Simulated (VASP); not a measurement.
Method: PBEsol GGA, VASP's PBE PAW potentials (set 64) (plane waves; VASP).

Input for VASP

KPOINTS:
```
Automatic mesh
0
Gamma
4 4 4
0 0 0
```

### POSCAR
```
Cr2Co
1.0
  0.0000000000   4.1679500000   4.1679500000
  4.1679500000   0.0000000000   4.1679500000
  4.1679500000   4.1679500000   0.0000000000
Co Cr
2 4
direct
  0.0000000000   0.0000000000   0.0000000000
  0.2500000000   0.2500000000   0.2500000000
  0.6250000000   0.6250000000   0.6250000000
  0.1250000000   0.6250000000   0.6250000000
  0.6250000000   0.6250000000   0.1250000000
  0.6250000000   0.1250000000   0.6250000000
```

INCAR:
```
# general
SYSTEM  = Cr2Co
PREC    = Accurate
ENCUT   = 300
LREAL   = .False.   # projection in real space or not
LASPH   = .True.   # aspherical one-centre terms

# electronic loop
EDIFF   = 1E-6   # SCF stop (eV)
NELM    = 100   # most electronic steps
ALGO    = Normal   # blocked Davidson
LMAXMIX = 4

# smearing
ISMEAR  = -1
SIGMA   = 0.05   # width (eV)

# functional
GGA     = PS

# spin
ISPIN   = 2   # spin-polarised
MAGMOM  = 6*3.0

# ions
IBRION  = 2   # conjugate gradients
NSW     = 50   # most ionic steps
ISIF    = 3   # ions, shape and volume
EDIFFG  = -0.01

# output
LWAVE   = .False.
LCHARG  = .False.
LORBIT  = 11   # lm-projected
```

POTCAR, in this order: Co Cr_pv (PBE.64 set). Program: vasp_std.

The crystal is hypothetical: the starting cell is that of the spinel CoCr2O4 with its oxygen left out, so it is far too large for the metal. Energy and stress use the plane-wave basis of the starting cell, so the effective cut-off rises above 300 eV as the cell shrinks. The moments were started parallel, and other spin orders were not tried in this run.

### Question
Predict the energy per atom (σ→0), cell moment, volume per atom, band gap (on the k-mesh).

### Answer

```
Property                                                     Value
------------------------  ----------------------------------------
energy per atom (σ→0)                               -9.168 eV/atom
cell moment                                                0.00 μB
band gap (on the k-mesh)  none (metal, semimetal or under 0.01 eV)
volume per atom                                     11.09 Å^3/atom
```

### OSZICAR
```
...
DAV:   5    -0.550460412365E+02    0.78168E-02   -0.45067E-02  1552   0.123E+00    0.510E-01
DAV:   6    -0.550445272788E+02    0.15140E-02   -0.57501E-03  2224   0.617E-01    0.103E-01
DAV:   7    -0.550445218478E+02    0.54310E-05   -0.45985E-04  1672   0.129E-01    0.323E-02
DAV:   8    -0.550445194044E+02    0.24434E-05   -0.29060E-05  2568   0.295E-02    0.161E-02
DAV:   9    -0.550445177462E+02    0.16582E-05   -0.18956E-06  1248   0.969E-03    0.958E-03
DAV:  10    -0.550445159708E+02    0.17755E-05   -0.15683E-06  1048   0.896E-03    0.436E-03
DAV:  11    -0.550445163401E+02   -0.36933E-06   -0.43344E-07   904   0.579E-03
  11 F= -.55044516E+02 E0= -.55010693E+02  d E =-.895426E-02  mag=     0.0015
```

The starting structure comes from an entry of the Crystallography Open Database that lists only the metal atoms of the spinel, so it isn't a measured Cr2Co alloy. This run shrinks the cell from 144.8 to 66.6 Å^3. On the way it passed through a strongly compressed cell (24.7 Å^3), where moments can be lost, so a magnetic state at the final volume isn't ruled out. Symmetry was kept, so distortions that lower it aren't found. The k-mesh is coarse (spacing up to 0.42 per Å, 2π included), so the numbers may not be converged in it. The run is one of a series of settings (EDIFFG = -0.01, IBRION = 2, ISIF = 3, NSW = 50 against the base run), some of them coarse on purpose.
